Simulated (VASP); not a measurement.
# Zn: surface energy and work function by face

Aim: compare the low-index faces of Zn at one level of theory.

Calculated with VASP 6.6.1; PBEsol; plane waves and PAW (Zn).

This is a report of a sequence of runs, with most program output left out.

## (1) Set-up

It takes space group P6_3/mmc (No. 194, hexagonal). Conventional cell: a = 2.660 Å, b = 2.660 Å, c = 4.937 Å, α = 90.00°, β = 90.00°, γ = 120.00°. Zn has 12 Zn at 2.66 to 2.91 Å nearest.

## (2) The bulk reference, job relaxation, k-mesh 17×17×8

The bulk crystal is relaxed first, so that the slabs are cut at this functional's lattice.

INCAR reads:

```
SYSTEM = Zn
PREC = Accurate
ENCUT = 420
EDIFF = 1E-06
NELM = 120
ISMEAR = 1
SIGMA = 0.15
LREAL = .FALSE.
ALGO = Normal
GGA = PS
NBANDS = 18
LORBIT = 11
LWAVE = .FALSE.
LCHARG = .FALSE.
KPAR = 4
IBRION = 2
NSW = 30
ISIF = 3
EDIFFG = -0.01
POTIM = 0.4
```

POSCAR reads:

```
Zn
1.0
    2.6600000000      0.0000000000      0.0000000000
   -1.3300000000      2.3036275741      0.0000000000
    0.0000000000      0.0000000000      4.9369600000
Zn
2
Direct
    0.0000000000      0.0000000000      0.0000000000
    0.3333333333      0.6666666667      0.5000000000
```

KPOINTS reads:

```
Automatic mesh
0
Gamma
17 17 8
0 0 0
```

Potentials, in the order of the species: Zn (PBE family, release 64).

Launch:

```console
$ mpirun -np 4 vasp_std
```

It took 1.8 min on 4 MPI ranks of AMD EPYC 7R43, shared host; peak memory 0.66 GiB; 7.1 min of CPU time.

The PAW data sets were made with PBE, which is usual practice but a small mismatch for other functionals. The run keeps the 24 symmetry operations of its start, so it cannot find a distortion of lower symmetry.

Relaxation path:

```
step  energy less that of the first step (eV)  largest force (eV/Å)  pressure (GPa)  volume (Å³)
   1                                   0.0000                0.0000           -5.08        30.25
   2                                  -0.0301                0.0000           -0.42        28.60
   3                                  -0.0302                0.0000           -0.11        28.50
   4                                  -0.0302                0.0000           -0.05        28.47
   5                                  -0.0308                0.0000           -0.06        28.43
   6                                  -0.0316                0.0000           -0.08        28.39
   7                                  -0.0334                0.0000           -0.03        28.30
   8                                  -0.0368                0.0000            0.06        28.10
   9                                  -0.0325                0.0000            0.92        27.70
  10                                  -0.0376                0.0000            0.25        28.00
  11                                  -0.0376                0.0000            0.26        27.96
  12                                  -0.0377                0.0000            0.15        27.97
  13                                  -0.0377                0.0000           -0.29        28.12
  14                                  -0.0377                0.0000           -0.05        28.06
```

```
conventional cell, symmetrised  before  after  change
                         a (Å)   2.660  2.639  -0.8 %
                         b (Å)   2.660  2.639  -0.8 %
                         c (Å)   4.937  4.653  -5.8 %
              volume (Å³/atom)   15.13  14.03  -7.2 %
```

The relaxed structure:

```xyz
2
Lattice="2.6389 0.0000 0.0000 -1.3195 2.2854 0.0000 0.0000 0.0000 4.6529" Properties=species:S:1:pos:R:3 pbc="T T T"
Zn    0.0000    0.0000    0.0000
Zn    0.0000    1.5236    2.3264
```

Numbers from this step:

* electronic cycles: 91
* electrons: 24
* free energy (TOTEN): -3.170 eV
* Fermi energy: 3.567 eV
* metallic: yes

The run ended after 14 ionic steps, 0.038 eV below its first step, once forces and stress met EDIFFG = -0.01.

Energy at zero smearing: -3.17026 eV.

## (3) The bulk reference, job self-consistent run, k-mesh 20×20×10

INCAR reads:

```
SYSTEM = Zn
PREC = Normal
ENCUT = 320
EDIFF = 1E-06
NELM = 120
ISMEAR = 1
SIGMA = 0.15
LREAL = .FALSE.
ALGO = Fast
GGA = PS
NBANDS = 18
LORBIT = 11
LWAVE = .FALSE.
LCHARG = .FALSE.
KPAR = 4
```

POSCAR reads:

```
Zn
1.0
    2.6389024589      0.0000000000      0.0000000000
   -1.3194512294      2.2853565675      0.0000000000
    0.0000000000      0.0000000000      4.6528771848
Zn
2
Direct
    0.0000000000      0.0000000000      0.0000000000
    0.3333333333      0.6666666667      0.5000000000
```

KPOINTS reads:

```
Automatic mesh
0
Gamma
20 20 10
0 0 0
```

Launch:

```console
$ mpirun -np 4 vasp_std
```

Run time: 8 s. Hardware: 4 MPI ranks; peak memory 0.48 GiB; 29 s of CPU time.

Numbers from this step:

```
electronic cycles   : 12
free energy (TOTEN) : -3.169 eV
Fermi energy        : 3.569 eV
```

Energy at zero smearing: -3.16939 eV.

The run ends at a pressure of 0.21 GPa.

## (4) Surface relaxation, 8 atoms, face Zn(0001)

System of this step: Zn(0001). The cell holds 8 atoms: 8 Zn. Its edges and angles: a = 2.639 Å, b = 2.639 Å, c = 31.285 Å, α = 90.0°, β = 90.0°, γ = 60.0°. It derives from Zn. 8 layers of hcp Zn, cut at this functional's lattice. Vacuum lies along c.

All atoms relax at the fixed cell.

INCAR reads:

```
SYSTEM = Zn
PREC = Normal
ENCUT = 320
EDIFF = 1E-05
NELM = 120
ISMEAR = 1
SIGMA = 0.15
LREAL = .FALSE.
ALGO = Fast
GGA = PS
NBANDS = 59
LORBIT = 11
LWAVE = .FALSE.
LCHARG = .FALSE.
KPAR = 4
IBRION = 2
NSW = 40
ISIF = 2
EDIFFG = -0.03
POTIM = 0.4
MAXMIX = 40
```

POSCAR reads:

```
Zn
1.0
    2.6389024589      0.0000000000      0.0000000000
    1.3194512294      2.2853565675      0.0000000000
    0.0000000000      0.0000000000     31.2850701468
Zn
8
Direct
    0.6666666700      0.6666666700      0.2397309600
    0.0000000000      0.0000000000      0.3140935500
    0.6666666700      0.6666666700      0.3884561300
    0.0000000000      0.0000000000      0.4628187100
    0.6666666700      0.6666666700      0.5371812900
    0.0000000000      0.0000000000      0.6115438700
    0.6666666700      0.6666666700      0.6859064500
    0.0000000000      0.0000000000      0.7602690400
```

KPOINTS reads:

```
Automatic mesh
0
Gamma
15 15 1
0 0 0
```

Launch:

```console
$ mpirun -np 4 vasp_std
```

Wall time 63 s (4 MPI ranks); peak memory 0.73 GiB; 4.1 min of CPU time.

The run keeps the 12 symmetry operations of its start, so it cannot find a distortion of lower symmetry.

The steps of the relaxation:

```
step  energy less that of the first step (eV)  largest force (eV/Å)
   1                                   0.0000                0.1272
   2                                  -0.0022                0.1054
   3                                  -0.0059                0.0344
   4                                  -0.0063                0.0368
   5                                  -0.0063                0.0378
   6                                  -0.0063                0.0394
   7                                  -0.0066                0.0234
```

The atoms that moved most (Å):

```
atom     dx     dy      dz  length
 Zn8  0.000  0.000   0.027   0.027
 Zn1  0.000  0.000  -0.027   0.027
 Zn2  0.000  0.000   0.022   0.022
 Zn7  0.000  0.000  -0.022   0.022
 Zn6  0.000  0.000  -0.009   0.009
 Zn3  0.000  0.000   0.009   0.009
 Zn4  0.000  0.000  -0.006   0.006
 Zn5  0.000  0.000   0.006   0.006
```

Final coordinates:

```xyz
8
Lattice="2.6389 0.0000 0.0000 1.3195 2.2854 0.0000 0.0000 0.0000 31.2851" Properties=species:S:1:pos:R:3
Zn    2.6389    1.5236    7.4731
Zn    0.0000    0.0000    9.8483
Zn    2.6389    1.5236   12.1619
Zn    0.0000    0.0000   14.4735
Zn    2.6389    1.5236   16.8115
Zn    0.0000    0.0000   19.1231
Zn    2.6389    1.5236   21.4367
Zn    0.0000    0.0000   23.8120
```

This step gave:

| Property | Result |
| --- | --- |
| electronic cycles | 36 |
| electrons | 96 |
| free energy (TOTEN) | -12.29 eV |
| energy at zero smearing | -12.29 eV |
| Fermi energy | 0.4801 eV |

The run ended after 7 ionic steps, 0.007 eV below its first step, once the forces on the free atoms met EDIFFG = -0.03.

## (5) Vacuum level and density of states, 8 atoms, face Zn(0001)

A static run writes the electrostatic potential without exchange and correlation (LVHAR), which is flat in the vacuum and gives the level to count from. The dipole correction cancels the field that unlike faces would set up across the vacuum.

INCAR reads:

```
SYSTEM = Zn
PREC = Normal
ENCUT = 320
EDIFF = 1E-06
NELM = 120
ISMEAR = 1
SIGMA = 0.15
LREAL = .FALSE.
ALGO = Fast
GGA = PS
NBANDS = 59
LORBIT = 11
LWAVE = .FALSE.
LCHARG = .TRUE.
KPAR = 4
IDIPOL = 3
LDIPOL = .TRUE.
DIPOL = 0.5 0.5 0.5
LVHAR = .TRUE.
LVACPOTAV = .TRUE.
NEDOS = 1500
```

POSCAR reads:

```
Zn
1.0
    2.6389024589      0.0000000000      0.0000000000
    1.3194512294      2.2853565675      0.0000000000
    0.0000000000      0.0000000000     31.2850701468
Zn
8
Direct
    0.6666666700      0.6666666700      0.2388704573
    0.0000000000      0.0000000000      0.3147938003
    0.6666666700      0.6666666700      0.3887454628
    0.0000000000      0.0000000000      0.4626343640
    0.6666666700      0.6666666700      0.5373656360
    0.0000000000      0.0000000000      0.6112545372
    0.6666666700      0.6666666700      0.6852061997
    0.0000000000      0.0000000000      0.7611295427
```

KPOINTS is that of step 4.

Launch:

```console
$ mpirun -np 4 vasp_std
```

Elapsed: 32 s, on 4 MPI ranks; peak memory 0.75 GiB; 2 min of CPU time.

Numbers from this step:

```
electronic cycles                          : 22
Fermi energy                               : 0.4806 eV
dipole moment                              : 0, 0, 0 e·Å
vacuum levels                              : 4.643, 4.643 eV
work functions of the upper and lower face : 4.162, 4.162 eV
```

The planar average of the electrostatic potential oscillates, so the rows of the table below give means over windows of 2.35 Å about each position, cut where the curve ends. Its maxima inside the range that stand out by 2 % of the span (Å: eV): 8.7: 0.176, 11.1: -0.187, 13.3: -0.144, 15.6: -0.0095, 18.0: -0.144, 20.2: -0.187, 22.6: 0.176. Its minima: 7.5: -5.90, 9.8: -6.20, 12.2: -6.22, 14.5: -6.22, 16.8: -6.22, 19.1: -6.22, 21.5: -6.20, 23.8: -5.90.

Zero at the Fermi level. Table of planar average of the electrostatic potential by height; means over each step:

```
height (Å)  planar average of the electrostatic potential (eV)
      1.18                                                4.17
      3.53                                                4.16
      5.88                                                2.01
      8.23                                               -3.35
     10.58                                               -3.71
     12.93                                               -3.72
     15.28                                               -3.64
     17.63                                               -3.73
     19.98                                               -3.73
     22.33                                               -3.44
     24.68                                               -1.01
     27.03                                                4.13
     29.38                                                4.17
```

Density of states in the PAW spheres, an atom over height of the layer and energy from the Fermi level.

Ten even steps from '_' (0.047 states/eV) to '@' (0.260 states/eV), each cell a mean:
```
====--====--====
**############**
..--==----==--..
__..--====--..__
==----====----==
%%##**++++**##%%
==++::....::++==
::--..----..--::
@@##@@####@@##@@
******++++******
++++##%%%%##++++
++==++++++++==++
==------------==
**++========++**
####********####
==++++++++++++==
--==**====**==--
**++**####**++**
--::..::::..::--
++**========**++
--==--====--==--
::====::::====::
```
Columns: height of the layer (Å) from 7.5 to 23.8; rows upwards: energy from the Fermi level (eV) from -4.9 to 0.5.

Valence density in the ca plane at fractional y = 0.000, with atoms of Zn within 0.2 Å of it. It is the smooth field of the valence electrons, not physical close to the nuclei.

Ten steps, logarithmic in the rise over the least value, from '0' (0 e/Å³) to '9' (16 e/Å³), each cell a mean:
```
11269963111111137986211111113798520000000000
11246642112221124663211222112466310000000000
21122321122321112322112232111232210000000000
21112211123332111211112332111121100000000000
21112211122322112221112332111222110000000000
11134531112221123542111222112354210000000000
11258852111211126885211121112688510000000000
11379973111111137996211111113899620000000000
```
Columns run along c (16.0 Å, from fractional 0.41 to 0.92 of the cell), rows up along a (2.6 Å). Atoms in or near the plane, at fractional coordinates: Zn at (0.46, 0.00), Zn at (0.61, 0.00), Zn at (0.76, 0.00).

The map of layer states is cut here 0.5 eV above the Fermi level, so it leaves out the states above that, and it starts at -5 eV, leaving out a taller peak below that would set the scale.

The vacuum level lies 4.16 eV above the Fermi level at the upper face; both faces agree, as the slab has next to no dipole.

The program found no field-free point at its default tolerance, but its printed level agrees with the flat part of the planar average.

On this mesh the fine structure of the density of states is sampling noise, and high empty states may be cut by the number of bands.

## (6) Relaxing the slab, 12 atoms, face Zn(10-10)

System of this step: Zn(10-10). The cell holds 12 atoms: 12 Zn. Its edges and angles: a = 2.639 Å, b = 4.653 Å, c = 27.189 Å, α = 90.0°, β = 90.0°, γ = 90.0°. It derives from Zn. 12 layers of hcp Zn, cut at this functional's lattice. Vacuum lies along c.

INCAR reads:

```
SYSTEM = Zn
PREC = Normal
ENCUT = 320
EDIFF = 1E-05
NELM = 120
ISMEAR = 1
SIGMA = 0.15
LREAL = .FALSE.
ALGO = Fast
GGA = PS
NBANDS = 89
LORBIT = 11
LWAVE = .FALSE.
LCHARG = .FALSE.
KPAR = 4
IBRION = 2
NSW = 40
ISIF = 2
EDIFFG = -0.03
POTIM = 0.4
MAXMIX = 40
```

POSCAR reads:

```
Zn
1.0
    2.6389024589      0.0000000000      0.0000000000
    0.0000000000      4.6528771848      0.0000000000
    0.0000000000      0.0000000000     27.1885683601
Zn
12
Direct
    0.0000000000      0.0000000000      0.2758512300
    0.5000000000      0.0000000000      0.3599070200
    0.5000000000      0.5000000000      0.3038698300
    0.0000000000      0.0000000000      0.4439628100
    0.0000000000      0.5000000000      0.3879256100
    0.5000000000      0.0000000000      0.5280186000
    0.5000000000      0.5000000000      0.4719814000
    0.0000000000      0.0000000000      0.6120743900
    0.0000000000      0.5000000000      0.5560371900
    0.5000000000      0.0000000000      0.6961301700
    0.5000000000      0.5000000000      0.6400929800
    0.0000000000      0.5000000000      0.7241487700
```

KPOINTS reads:

```
Automatic mesh
0
Gamma
11 7 1
0 0 0
```

Launch:

```console
$ mpirun -np 4 vasp_std
```

It took 14 min on 4 MPI ranks; peak memory 1.3 GiB.

The run keeps the 8 symmetry operations of its start, so it cannot find a distortion of lower symmetry.

The steps of the relaxation (22 of 29):

```
step  energy less that of the first step (eV)  largest force (eV/Å)
   1                                   0.0000                0.5208
   2                                  -0.0298                0.4457
   4                                  -0.1643                0.3826
   5                                  -0.2082                0.2772
   6                                  -0.2438                0.3090
   8                                  -0.2495                0.4206
   9                                  -0.2836                0.3188
  10                                  -0.3232                0.1437
  12                                  -0.3266                0.1450
  13                                  -0.3267                0.1428
  14                                  -0.3329                0.0662
  16                                  -0.3370                0.0472
  17                                  -0.3383                0.0529
  18                                  -0.3394                0.0885
  20                                  -0.3427                0.0600
  21                                  -0.3432                0.0465
  22                                  -0.3432                0.0513
  24                                  -0.3451                0.0455
  25                                  -0.3462                0.0458
  26                                  -0.3473                0.0631
  28                                  -0.3531                0.0367
  29                                  -0.3530                0.0284
```

The atoms that moved most (Å):

```
atom     dx     dy      dz  length
 Zn3  0.000  0.000  -0.438   0.438
Zn10  0.000  0.000   0.438   0.438
Zn11  0.000  0.000  -0.303   0.303
 Zn2  0.000  0.000   0.303   0.303
 Zn4  0.000  0.000   0.302   0.302
 Zn9  0.000  0.000  -0.302   0.302
 Zn8  0.000  0.000   0.300   0.300
 Zn5  0.000  0.000  -0.300   0.300
```

Final coordinates:

```cif
data_structure
_symmetry_space_group_name_H-M 'P 1'
_symmetry_Int_Tables_number 1
_cell_length_a 2.6389
_cell_length_b 4.6529
_cell_length_c 27.1886
_cell_angle_alpha 90.000
_cell_angle_beta 90.000
_cell_angle_gamma 90.000
_cell_volume 333.83
loop_
_atom_site_label
_atom_site_type_symbol
_atom_site_fract_x
_atom_site_fract_y
_atom_site_fract_z
_atom_site_occupancy
Zn1 Zn 0.00000 0.00000 0.28361 1
Zn2 Zn 0.50000 0.00000 0.37104 1
Zn3 Zn 0.50000 0.50000 0.28778 1
Zn4 Zn 0.00000 0.00000 0.45505 1
Zn5 Zn 0.00000 0.50000 0.37689 1
Zn6 Zn 0.50000 0.00000 0.53846 1
Zn7 Zn 0.50000 0.50000 0.46154 1
Zn8 Zn 0.00000 0.00000 0.62311 1
Zn9 Zn 0.00000 0.50000 0.54495 1
Zn10 Zn 0.50000 0.00000 0.71222 1
Zn11 Zn 0.50000 0.50000 0.62896 1
Zn12 Zn 0.00000 0.50000 0.71639 1
```

Numbers from this step:

```
electronic cycles       : 186
electrons               : 144
free energy (TOTEN)     : -17.82 eV
energy at zero smearing : -17.82 eV
Fermi energy            : -0.3364 eV
```

The run ended after 29 ionic steps, 0.353 eV below its first step, once the forces on the free atoms met EDIFFG = -0.03.

(Continued in part 2 of 2.)

[Lines on the potential files, build, host, timing and source positions are cut from VASP's logs without a mark.]

[Logs are printed without paths, hosts, clocks, repeated set-up lines and the standing remarks that a program may print on its own settings, such as how far it seeks lower states.]

[Hosts, paths, dates, database ids (printed as entryN), source tags and the programs' standing remarks are cut or masked in the printed files.]

[Runs that stopped without an error message from VASP are left out.]

[In band tables of VASP the shares of atoms and orbitals are scaled to a sum of 1 inside the atoms' spheres.]
